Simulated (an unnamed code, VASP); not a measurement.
# Cross-check of Hf2BAsCO2 (Hf2CO2 MXene under honeycomb BAs, AC) between VASP and the unnamed code, part 2 of 2

Aim: how closely do two programs agree when they are given the same cell, functional and k mesh? Of the first pair: The structure shown is the start of the unnamed-code relaxation below; VASP solves that cell, so the two are compared at the walk's first step.

VASP 6.6.1 and the unnamed code.

So far: Set-up; the unnamed code: relaxation, PBE with D3(BJ); VASP: single point, PBE with D3(BJ), start cell, pair 1.

### Step 4. Comparison

Known differences besides the potentials themselves: the unnamed code cuts the interaction across the vacuum, VASP repeats the sheet with a dipole correction (LDIPOL); the data sets hold 86 valence electrons in the unnamed code (on its default PAW (the set named soft_2) files) and 44 in VASP; the cutoff is 420 eV in the unnamed code and 520 eV in VASP. Total energies have different zeros and are not compared.

Forces (eV/Å; atoms numbered as in POSCAR):

```tsv
atom	unnamed code x, y, z	VASP x, y, z
O1	0.000, 0.000, 3.208	0.000, 0.000, 3.346
O2	0.000, 0.000, -2.866	0.000, 0.000, -2.991
Hf3	0.000, 0.000, -4.302	0.000, 0.000, -4.358
Hf4	0.000, 0.000, 3.751	0.000, 0.000, 3.789
C5	0.000, 0.000, 0.191	0.000, 0.000, 0.198
As6	0.000, 0.000, -0.050	0.000, 0.000, -0.053
B7	0.000, 0.000, 0.068	0.000, 0.000, 0.069
```

The forces differ by 43 meV/Å r.m.s., which is 2.7 % of the r.m.s. force of 1.597 eV/Å (both taken over all components). Where the cell holds vacuum, a pressure given here is an average over it and none of the material.

### Step 5. The unnamed code: relaxation, PBE with D3(BJ)

This run makes the geometry at which the two programs are then compared.

The structure compared here is the end of the unnamed-code relaxation.

This is the run of step 2 again, met here at its other cell.

### Step 6. VASP: single point, PBE with D3(BJ), relaxed cell, pair 2

The same cell, functional, mesh and smearing now go to VASP, with its own data sets.

Input file INCAR:

```
SYSTEM = Hf2BAsCO2
PREC = Accurate
ENCUT = 520
EDIFF = 1E-06
NELM = 120
ISMEAR = -1
SIGMA = 0.05
LREAL = .FALSE.
ALGO = Normal
GGA = PE
IVDW = 12
NBANDS = 29
LASPH = .TRUE.
LORBIT = 11
LWAVE = .FALSE.
LCHARG = .FALSE.
ISIF = 2
LDIPOL = .TRUE.
IDIPOL = 3
DIPOL = 0.5 0.5 0.501
LVHAR = .TRUE.
GGA_COMPAT = .FALSE.
EFERMI = MIDGAP
NELMDL = -8
KPAR = 2
```

Input file POSCAR:

```
Hf2BAsCO2
1.0
    3.2993634857      0.0000000000      0.0000000000
   -1.6496817428      2.8573325949      0.0000000000
    0.0000000000      0.0000000000     46.8029467937
O Hf C As B
2 2 1 1 1
Direct
    0.3333333333      0.6666666667      0.4199745996
    0.6666666667      0.3333333333      0.5176403391
    0.6666666667      0.3333333333      0.4396176619
    0.3333333333      0.6666666667      0.4981683952
    0.0000000000      0.0000000000      0.4688934948
    0.3333333333      0.6666666667      0.5829222947
    0.0000000000      0.0000000000      0.5840634187
```

Input file KPOINTS:

```
Automatic mesh
0
Gamma
12 12 1
0 0 0
```

PAW data sets: O, Hf_pv, C, As and B (PBE family, release 64).

On the command line:

```console
> mpirun -np 2 vasp_std
```

Numbers of over 12 decimals in the logs are rounded to 6 here.

What it wrote:

```text
[... set-up lines as in an earlier step ...]
 entering main loop
       N       E                     dE             d eps       ncg     rms          rms(c)
DAV:   1     0.322366141763E+03    0.32237E+03   -0.19713E+04  1390   0.115E+03
DAV:   2    -0.186634965081E+02   -0.34103E+03   -0.33070E+03  1519   0.255E+02
DAV:   3    -0.692752487473E+02   -0.50612E+02   -0.50185E+02  1285   0.976E+01
DAV:   4    -0.712506898789E+02   -0.19754E+01   -0.19677E+01  1487   0.207E+01
[...]
DAV:  28    -0.611757568050E+02   -0.40728E-05   -0.11500E-07   865   0.764E-04    0.254E-04
DAV:  29    -0.611757584279E+02   -0.16229E-05   -0.27187E-08   800   0.461E-04    0.134E-04
DAV:  30    -0.611757593862E+02   -0.95826E-06   -0.21805E-08   792   0.369E-04
   1 F= -.62622360E+02 E0= -.62622354E+02  d E =-.126047E-04
```

OUTCAR, selected parts (step 6):

```text
 Edisp (eV)   -1.44660

  Total      -0.65241    -0.65241    -0.62054    -0.00000     0.00000     0.00000
  in kB      -2.36901    -2.36901    -2.25330    -0.00000     0.00000     0.00000
  external pressure =       -2.33 kB  Pullay stress =        0.00 kB

 POSITION                                       TOTAL-FORCE (eV/Angst)
 -----------------------------------------------------------------------------------
     -0.00000      1.90489     19.65605         0.000000      0.000000      0.167448
      1.64968      0.95244     24.22709        -0.000000     -0.000000     -0.166429
      1.64968      0.95244     20.57540        -0.000000      0.000000     -0.076030
     -0.00000      1.90489     23.31575         0.000000      0.000000      0.073991
      0.00000      0.00000     21.94560        -0.000000      0.000000      0.001290
     -0.00000      1.90489     27.28248         0.000000      0.000000     -0.005074
      0.00000      0.00000     27.33589        -0.000000      0.000000      0.004803
 -----------------------------------------------------------------------------------
    total drift:                               -0.000000      0.000000      0.000380

  FREE ENERGIE OF THE ION-ELECTRON SYSTEM (eV)
  ---------------------------------------------------
  free  energy   TOTEN  =       -62.6223603704 eV

  energy  without entropy=      -62.6223477656  energy(sigma->0) =      -62.62235407

[... 1 part as in an earlier step ...]

[... 2 further parts left out ...]
[key lines of the parts left out:]
E-fermi :  -2.5466
```

### Step 7. Differences

What differs besides the data sets and the points named for the pairs above, as far as they apply: the data sets hold 86 valence electrons in the unnamed code (on its default PAW (the set named soft_2) files) and 44 in VASP. Total energies have different zeros and are not compared.

Compared:

```tsv
quantity	unnamed code	VASP	difference
gap on the k mesh (eV)	0.801	0.790	+0.011
```

Forces (eV/Å; atoms numbered as in POSCAR):

```tsv
atom	unnamed code x, y, z	VASP x, y, z
O1	0.000, 0.000, 0.001	0.000, 0.000, 0.167
O2	0.000, 0.000, -0.001	0.000, 0.000, -0.166
Hf3	0.000, 0.000, -0.001	0.000, 0.000, -0.076
Hf4	0.000, 0.000, 0.000	0.000, 0.000, 0.074
C5	0.000, 0.000, 0.001	0.000, 0.000, 0.001
As6	0.000, 0.000, 0.001	0.000, 0.000, -0.005
B7	0.000, 0.000, -0.001	0.000, 0.000, 0.005
```

The forces differ by 56 meV/Å r.m.s., where the r.m.s. force is 0.000 eV/Å in the unnamed code and 0.057 eV/Å in VASP: the atoms lie near their places of rest in the unnamed code, so a percentage would say little (all taken over all components). A gap on the mesh is an upper bound, since the band edges may lie between its points; neither run holds spin-orbit coupling, which can move the band edges of a compound of Hf. Where the cell holds vacuum, a pressure given here is an average over it and none of the material.

### Step 8. Other set-ups

Further runs change the set-up of one program: the unnamed code's method, potentials or start, or VASP's data sets, cutoff or form of LDA. The table gives the unnamed code less VASP for each quantity, since a change that brings one quantity closer may part another.

```tsv
run	r.m.s. force difference (meV/Å)	gap on the k mesh (eV)
as above	56	0.011
VASP with the data sets O, Hf_sv, C, As_sv_GW and B and a cutoff of 540 eV	34	-0.0013
```

### Step 9. Summary of results

```yaml
r_m_s_force_difference_single_point_pbe_with_d3_bj_start_cell_pair_1: 2.7 % of the r.m.s. force
r_m_s_force_difference_single_point_pbe_with_d3_bj_relaxed_cell_pair_2: 56 meV/Å
```

In words: The r.m.s. force difference is 56 meV/Å (single point, PBE with D3(BJ), relaxed cell, pair 2), beyond the 12 meV/Å picked in this series as the mark of a large difference. The data sets hold unlike numbers of valence electrons (86 in the unnamed code and 44 in VASP), so part of the differences may come from the potentials. Single point, PBE with D3(BJ), relaxed cell, pair 2, VASP with the data sets O, Hf_sv, C, As_sv_GW and B and a cutoff of 540 eV: r.m.s. force difference goes from 56 to 34 meV/Å; the difference in gap on the k mesh goes from 0.011 to -0.0013 eV. How closely two codes agree says nothing of how well the functional describes the real material.

[Lines on the potential files, build, host, timing and source positions are cut from VASP's logs without a mark.]

[Logs are printed without paths, hosts, clocks, repeated set-up lines and the standing remarks that a program may print on its own settings, such as how far it seeks lower states.]

[Hosts, paths, dates, database ids (printed as entryN), source tags and the programs' standing remarks are cut or masked in the printed files.]

[VASP runs that did not converge can be left out without a line of their own.]
